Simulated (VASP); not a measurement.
# Which face does Sr expose?, part 3 of 6

Aim: compare the low-index faces of Sr at one level of theory.

VASP 6.6.1; PBEsol; plane waves and PAW (Sr_sv).

So far. Step 3 (The bulk reference, job self-consistent run, k-mesh …): The run ends at a pressure of 0.01 GPa. Step 4 (Relaxing the slab, 7 atoms, face Sr(111)): The run ended after 6 ionic steps, 0.005 eV below its first step, once the forces on the free atoms met EDIFFG = -0.03.

## (5) Potential and states of the slab, 7 atoms, face Sr(111)

A static run writes the electrostatic potential without exchange and correlation (LVHAR), which is flat in the vacuum and gives the level to count from. The dipole correction cancels the field that unlike faces would set up across the vacuum.

INCAR

```
SYSTEM = Sr
PREC = Normal
ENCUT = 320
EDIFF = 1E-06
NELM = 120
ISMEAR = 1
SIGMA = 0.15
LREAL = .FALSE.
ALGO = Fast
GGA = PS
NBANDS = 43
LORBIT = 11
LWAVE = .FALSE.
LCHARG = .TRUE.
KPAR = 4
IDIPOL = 3
LDIPOL = .TRUE.
DIPOL = 0.5 0.5 0.5
LVHAR = .TRUE.
LVACPOTAV = .TRUE.
NEDOS = 1500
```

POSCAR

```
Sr
1.0
    4.1814214130      0.0000000000      0.0000000000
    2.0907107065      3.6212171675      0.0000000000
    0.0000000000      0.0000000000     35.4846977226
Sr
7
Direct
    0.0000000000      0.0000000000      0.2124978414
    0.3333333300      0.3333333300      0.3065995095
    0.6666666700      0.6666666700      0.4036655067
    0.0000000000      0.0000000000      0.5000000000
    0.3333333300      0.3333333300      0.5963344933
    0.6666666700      0.6666666700      0.6934004905
    0.0000000000      0.0000000000      0.7875021586
```

KPOINTS

```
Automatic mesh
0
Gamma
9 9 1
0 0 0
```

PAW data sets: Sr_sv (PBE family, release 64).

The run is started by

```
$ mpirun -np 4 vasp_std
```

The log of the run:

```text
[... set-up lines as in an earlier step ...]
 entering main loop
       N       E                     dE             d eps       ncg     rms          rms(c)
DAV:   1     0.350554502828E+03    0.35055E+03   -0.27201E+04  1392   0.920E+02
DAV:   2     0.295323051426E+02   -0.32102E+03   -0.31614E+03  1167   0.261E+02
DAV:   3    -0.772558824246E+01   -0.37258E+02   -0.36845E+02  1509   0.519E+01
DAV:   4    -0.126109030647E+02   -0.48853E+01   -0.48588E+01  1768   0.201E+01
DAV:   5    -0.129241356885E+02   -0.31323E+00   -0.31266E+00  1600   0.396E+00    0.341E+01
RMM:   6    -0.145984201658E+02   -0.16743E+01   -0.61855E+00  1389   0.365E+00    0.260E+01
RMM:   7    -0.294505765469E+02   -0.14852E+02   -0.16439E+01  1381   0.562E+00    0.434E+01
RMM:   8    -0.127111837370E+02    0.16739E+02   -0.19216E+00  1312   0.389E+00    0.132E+01
RMM:   9    -0.122340108717E+02    0.47717E+00   -0.63581E-01  1501   0.175E+00    0.682E+00
RMM:  10    -0.121686766282E+02    0.65334E-01   -0.25749E-01  1524   0.765E-01    0.495E+00
RMM:  11    -0.120886638446E+02    0.80013E-01   -0.17737E-01  1427   0.801E-01    0.777E-01
RMM:  12    -0.121161504403E+02   -0.27487E-01   -0.16585E-01  1533   0.511E-01    0.247E+00
RMM:  13    -0.121100302029E+02    0.61202E-02   -0.68493E-02  1636   0.291E-01    0.150E+00
RMM:  14    -0.121182979222E+02   -0.82677E-02   -0.56790E-02  1450   0.452E-01    0.164E+00
RMM:  15    -0.121108541018E+02    0.74438E-02   -0.31265E-02  1388   0.292E-01    0.579E-01
RMM:  16    -0.121127664532E+02   -0.19124E-02   -0.17195E-02  1572   0.148E-01    0.617E-01
RMM:  17    -0.121137650225E+02   -0.99857E-03   -0.13555E-02  1705   0.983E-02    0.430E-01
RMM:  18    -0.121146546309E+02   -0.88961E-03   -0.12577E-02  1598   0.948E-02    0.137E-01
RMM:  19    -0.121155663336E+02   -0.91170E-03   -0.88869E-03  1553   0.107E-01    0.342E-01
RMM:  20    -0.121161451244E+02   -0.57879E-03   -0.71753E-03  1628   0.648E-02    0.163E-01
RMM:  21    -0.121166145662E+02   -0.46944E-03   -0.54681E-03  1616   0.497E-02    0.984E-02
RMM:  22    -0.121169333450E+02   -0.31878E-03   -0.41913E-03  1576   0.468E-02    0.318E-02
RMM:  23    -0.121173052220E+02   -0.37188E-03   -0.35181E-03  1589   0.410E-02    0.119E-01
RMM:  24    -0.121175679158E+02   -0.26269E-03   -0.25942E-03  1526   0.332E-02    0.133E-02
RMM:  25    -0.121178396336E+02   -0.27172E-03   -0.23028E-03  1317   0.261E-02    0.118E-02
RMM:  26    -0.121180639094E+02   -0.22428E-03   -0.17792E-03  1266   0.226E-02    0.187E-02
RMM:  27    -0.121182384597E+02   -0.17455E-03   -0.15908E-03  1097   0.190E-02    0.864E-03
RMM:  28    -0.121183735575E+02   -0.13510E-03   -0.12663E-03   961   0.165E-02    0.159E-02
RMM:  29    -0.121184902129E+02   -0.11666E-03   -0.11396E-03   878   0.146E-02    0.144E-02
WARNING in EDDRMM: call to ZHEGV failed, returncode =   6  3     29
RMM:  30    -0.121185839493E+02   -0.93736E-04   -0.92703E-04   889   0.134E-02    0.146E-02
RMM:  31    -0.121186706796E+02   -0.86730E-04   -0.83326E-04   974   0.129E-02    0.560E-03
RMM:  32    -0.121187414356E+02   -0.70756E-04   -0.70516E-04   783   0.108E-02    0.814E-03
RMM:  33    -0.121188042117E+02   -0.62776E-04   -0.63396E-04   716   0.945E-03    0.735E-03
RMM:  34    -0.121188579048E+02   -0.53693E-04   -0.54425E-04   669   0.865E-03    0.909E-03
RMM:  35    -0.121189077311E+02   -0.49826E-04   -0.49930E-04   561   0.789E-03    0.151E-02
RMM:  36    -0.121189503988E+02   -0.42668E-04   -0.43216E-04   486   0.726E-03    0.180E-02
RMM:  37    -0.121189896250E+02   -0.39226E-04   -0.39702E-04   470   0.680E-03    0.211E-02
RMM:  38    -0.121190240946E+02   -0.34470E-04   -0.34779E-04   466   0.642E-03    0.240E-02
RMM:  39    -0.121190558987E+02   -0.31804E-04   -0.31988E-04   463   0.606E-03    0.271E-02
RMM:  40    -0.121190841884E+02   -0.28290E-04   -0.28296E-04   456   0.576E-03    0.301E-02
RMM:  41    -0.121191097229E+02   -0.25535E-04   -0.25906E-04   448   0.543E-03    0.322E-02
RMM:  42    -0.121191322493E+02   -0.22526E-04   -0.23085E-04   449   0.514E-03    0.337E-02
RMM:  43    -0.121191526423E+02   -0.20393E-04   -0.21011E-04   442   0.489E-03    0.351E-02
RMM:  44    -0.121191711618E+02   -0.18520E-04   -0.18927E-04   452   0.469E-03    0.366E-02
RMM:  45    -0.121191882768E+02   -0.17115E-04   -0.17137E-04   432   0.445E-03    0.385E-02
RMM:  46    -0.121192036740E+02   -0.15397E-04   -0.15605E-04   424   0.427E-03    0.400E-02
RMM:  47    -0.121192177291E+02   -0.14055E-04   -0.14013E-04   420   0.407E-03    0.418E-02
RMM:  48    -0.121192305145E+02   -0.12785E-04   -0.12919E-04   415   0.391E-03    0.432E-02
RMM:  49    -0.121192415654E+02   -0.11051E-04   -0.11464E-04   422   0.378E-03    0.441E-02
RMM:  50    -0.121192520713E+02   -0.10506E-04   -0.10721E-04   415   0.364E-03    0.451E-02
RMM:  51    -0.121192608779E+02   -0.88066E-05   -0.93740E-05   452   0.355E-03    0.455E-02
RMM:  52    -0.121192681443E+02   -0.72663E-05   -0.88757E-05   530   0.356E-03    0.446E-02
RMM:  53    -0.121192745063E+02   -0.63620E-05   -0.76360E-05   506   0.342E-03    0.441E-02
RMM:  54    -0.121192829625E+02   -0.84563E-05   -0.74258E-05   421   0.313E-03    0.464E-02
RMM:  55    -0.121192876926E+02   -0.47300E-05   -0.62561E-05   453   0.311E-03    0.455E-02
RMM:  56    -0.121192950571E+02   -0.73645E-05   -0.62393E-05   395   0.290E-03    0.476E-02
RMM:  57    -0.121193001358E+02   -0.50787E-05   -0.51767E-05   395   0.281E-03    0.483E-02
RMM:  58    -0.121193044841E+02   -0.43483E-05   -0.52432E-05   400   0.277E-03    0.479E-02
RMM:  59    -0.121193084808E+02   -0.39967E-05   -0.42728E-05   418   0.272E-03    0.483E-02
[...]
RMM:  72    -0.121193438839E+02   -0.12574E-05   -0.20084E-05   372   0.203E-03    0.548E-02
RMM:  73    -0.121193447992E+02   -0.91525E-06   -0.13837E-05   401   0.205E-03    0.546E-02
RMM:  74    -0.121193453460E+02   -0.54681E-06   -0.18151E-05   444   0.211E-03    0.537E-02
RMM:  75    -0.121193455226E+02   -0.17655E-06   -0.12290E-05   473   0.209E-03    0.530E-02
RMM:  76    -0.121193451578E+02    0.36475E-06   -0.16553E-05   514   0.215E-03    0.510E-02
RMM:  77    -0.121193442861E+02    0.87173E-06   -0.11124E-05   537   0.221E-03    0.492E-02
RMM:  78    -0.121193442182E+02    0.67843E-07   -0.15415E-05   529   0.215E-03    0.476E-02
RMM:  79    -0.121193433510E+02    0.86728E-06   -0.10098E-05   513   0.219E-03    0.455E-02
RMM:  80    -0.121193444028E+02   -0.10519E-05   -0.14069E-05   447   0.206E-03    0.452E-02
RMM:  81    -0.121193416606E+02    0.27422E-05   -0.99379E-06   707   0.261E-03    0.403E-02
RMM:  82    -0.121193430208E+02   -0.13602E-05   -0.13286E-05   474   0.200E-03    0.405E-02
RMM:  83    -0.121193439198E+02   -0.89896E-06   -0.83608E-06   417   0.187E-03
 -----------------------------------------------------------------------------
|                                                                             |
|           W    W    AA    RRRRR   N    N  II  N    N   GGGG   !!!           |
|           W    W   A  A   R    R  NN   N  II  NN   N  G    G  !!!           |
|           W    W  A    A  R    R  N N  N  II  N N  N  G       !!!           |
|           W WW W  AAAAAA  RRRRR   N  N N  II  N  N N  G  GGG   !            |
|           WW  WW  A    A  R   R   N   NN  II  N   NN  G    G                |
|           W    W  A    A  R    R  N    N  II  N    N   GGGG   !!!           |
|                                                                             |
|     Did not find any points to average over, which means that no vacuum     |
|     field-free region was found. Please increase the size of  your cell     |
|     in the dimension of the dipole correction to obtain accurate            |
|     workfunction values.                                                    |
|                                                                             |
 -----------------------------------------------------------------------------

   1 F= -.12119344E+02 E0= -.12119835E+02  d E =0.147209E-02
```

It took 63 s on 4 MPI ranks of AMD EPYC 9R45, shared host; peak memory 1.1 GiB.

Parts of OUTCAR (step 5):

```text
   NELECT =      70.0000    total number of electrons

 dipolmoment           0.000000      0.000000     -0.000000 electrons x Angstroem

 E-fermi :   0.4095

 k-point     1 :       0.0000    0.0000    0.0000
  band No.  band energies     occupation
    ...
     31      -2.8340      2.00000
     32      -2.4113      2.00000
     33      -1.9106      2.00000
     34      -1.4113      2.00000
     35      -0.9912      2.00000
     36       0.4946      0.19054
     37       0.5918     -0.07089
     38       0.8398     -0.00038
     39       1.1468     -0.00000
     40       1.5484     -0.00000
    ...

  Total        0.3787709      0.3787709     -0.5216140      0.0000000      0.0000000      0.0000000
  in kB        1.1294516      1.1294516     -1.5553932      0.0000000      0.0000000      0.0000000
  external PRESSURE =       0.2345033 kB  Pullay stress =       0.0000000 kB

 POSITION                                       TOTAL-FORCE (eV/Angst)
 -----------------------------------------------------------------------------------
      0.00000      0.00000      7.54042         0.000000     -0.000000      0.009421
      2.09071      1.20707     10.87959        -0.000000      0.000000      0.023204
      4.18142      2.41414     14.32395        -0.000000     -0.000000     -0.026320
      0.00000      0.00000     17.74235         0.000000      0.000000      0.000000
      2.09071      1.20707     21.16075         0.000000      0.000000      0.026320
      4.18142      2.41414     24.60511         0.000000     -0.000000     -0.023204
      0.00000      0.00000     27.94428         0.000000      0.000000     -0.009421
 -----------------------------------------------------------------------------------
    total drift:                                0.000000      0.000000     -0.000000

  FREE ENERGIE OF THE ION-ELECTRON SYSTEM (eV)
  ---------------------------------------------------
  free  energy   TOTEN  =       -12.1193439198 eV

  energy  without entropy=      -12.1208160129  energy(sigma->0) =      -12.11983462

 vacuum level on the upper side and lower side of the slab         3.001         3.001

[... 7 parts as in an earlier step ...]

[... 10 further parts left out ...]
```

This step gave:

| Property | Result |
| --- | --- |
| electronic cycles | 83 |
| Fermi energy | 0.4095 eV |
| dipole moment | 0, 0, 0 e·Å |
| vacuum levels | 3.001, 3.001 eV |
| work functions of the upper and lower face | 2.591, 2.591 eV |

Zero at the Fermi level. Table of planar average of the electrostatic potential by height:

height (Å), planar average of the electrostatic potential (eV) and a bar from the least value:
```
        0       2.60 ##############################
        1       2.60 ##############################
        2       2.59 ##############################
        3       2.59 ##############################
        4       2.55 ##############################
        5       2.31 #############################
        6       0.95 ########################
        7      -3.94 ######
        8      -4.03 #####
        9       1.18 #########################
       10      -1.38 ###############
       11      -5.23 #
       12       0.00 ####################
       13       0.89 ########################
       14      -4.68 ###
       15      -2.75 ##########
       16       1.51 ##########################
       17      -2.31 ############
       18      -4.91 ##
       19       0.65 #######################
       20       0.21 #####################
       21      -5.20 #
       22      -1.70 ##############
       23       1.48 ##########################
       24      -3.18 ########
       25      -4.28 ####
       26       1.05 ########################
       27      -1.04 ################
       28      -5.45 
       29      -1.01 #################
       30       1.90 ###########################
       31       2.49 ##############################
       32       2.58 ##############################
       33       2.59 ##############################
       34       2.59 ##############################
       35       2.60 ##############################
```

Density of states in the PAW spheres, an atom over height of the layer and energy from the Fermi level.

Ten even steps from '_' (0.000 states/eV) to '@' (0.592 states/eV), each cell a mean:
```
**@@@@@@@@@@**
++==========++
::::::::::::::
::----------::
..::::::::::..
..............
______________
______________
______________
______________
______________
______________
______________
______________
______________
______________
______________
______________
______________
______________
______________
______________
```
Columns: height of the layer (Å) from 7.5 to 27.9; rows upwards: energy from the Fermi level (eV) from -7.9 to 0.5.

Valence density in the ca plane at fractional y = 0.000, with atoms of Sr within 0.2 Å of it. It is the smooth field of the valence electrons, not physical close to the nuclei.

Ten steps, logarithmic in the rise over the least value, from '0' (0.0 e/Å³) to '9' (3.6 e/Å³), each cell a mean:
```
68998631111111111111111111247999852100000000
57887421111111111111111111235788642000000000
34554321111222111111222111123455421000000000
22222211112222211112222211112222211000000000
11111111122333211112333221111121111000000000
11111111122333211112333221111111111000000000
12222111122332211112233221111222111000000000
23443211112222111111222211122344321000000000
46776421111111111111111111124677531000000000
58998531111111111111111111236899752100000000
69999632111111111111111111247999863100000000
```
Columns run along c (16.0 Å, from fractional 0.48 to 0.93 of the cell), rows up along a (4.2 Å). Atoms in or near the plane, at fractional coordinates: Sr at (0.50, 0.00), Sr at (0.79, 0.00).

The map of layer states is cut here 0.5 eV above the Fermi level, so it leaves out the states above that.

The vacuum level lies 2.59 eV above the Fermi level at the upper face; both faces agree, as the slab has next to no dipole.

The program found no field-free point at its default tolerance, but its printed level agrees with the flat part of the planar average.

On this mesh the fine structure of the density of states is sampling noise, and high empty states may be cut by the number of bands.

[end of part 3 of 6]

[Lines on the potential files, build, host, timing and source positions are cut from VASP's logs without a mark.]

[Logs are printed without paths, hosts, clocks, repeated set-up lines and the standing remarks that a program may print on its own settings, such as how far it seeks lower states.]

[Hosts, paths, dates, database ids (printed as entryN), source tags and the programs' standing remarks are cut or masked in the printed files.]

[Runs that stopped without an error message from VASP are left out.]

[In band tables of VASP the shares of atoms and orbitals are scaled to a sum of 1 inside the atoms' spheres.]
